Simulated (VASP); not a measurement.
Level of theory: vdW-DF2, VASP's PBE PAW potentials (set 64) (plane waves; VASP).

A VASP calculation is set up with these files.

File KPOINTS:
```
kpoints
0
Gamma
9 9 9
0 0 0
```

INCAR:
```
SYSTEM = HgS
PREC = Accurate
ENCUT = 520
EDIFF = 1E-6
NELM = 100
ALGO = Normal
LREAL = .FALSE.
LASPH = .TRUE.
ISMEAR = 1
SIGMA = 0.1
GGA = ML
ZAB_VDW = -1.8867
LUSE_VDW = .TRUE.
AGGAC = 0.0
LMAXMIX = 6
LWAVE = .FALSE.
LCHARG = .FALSE.
IBRION = 2
ISIF = 3
NSW = 60
EDIFFG = -0.01
```

File POSCAR:
```
HgS
1
   -0.0000000000     3.0979145533     3.0979145533
    3.0979145533     0.0000000000     3.0979145533
    3.0979145533     3.0979145533    -0.0000000000
Hg S
1 1
Direct
  0.0000000000   0.0000000000   0.0000000000
  0.2500000000   0.2500000000   0.2500000000
```

POTCAR, in this order: Hg S (PBE.64 set). Program: vasp_std.

Problem. What will the output report for the number of irreducible k-points (NKPTS), largest plane-wave count, number of space-group operations, FFT grid (NGX, NGY, NGZ)?

Solution. 
```
Property                                      Result
--------------------------------------  ------------
number of irreducible k-points (NKPTS)            35
largest plane-wave count                        1639
number of space-group operations                  24
FFT grid (NGX, NGY, NGZ)                36 × 36 × 36
```

The compound is HgS in the zinc blende structure, metacinnabar; cinnabar is the stable form. It was relaxed first, which changed the volume by +19 %. The start is the result of an earlier pass.
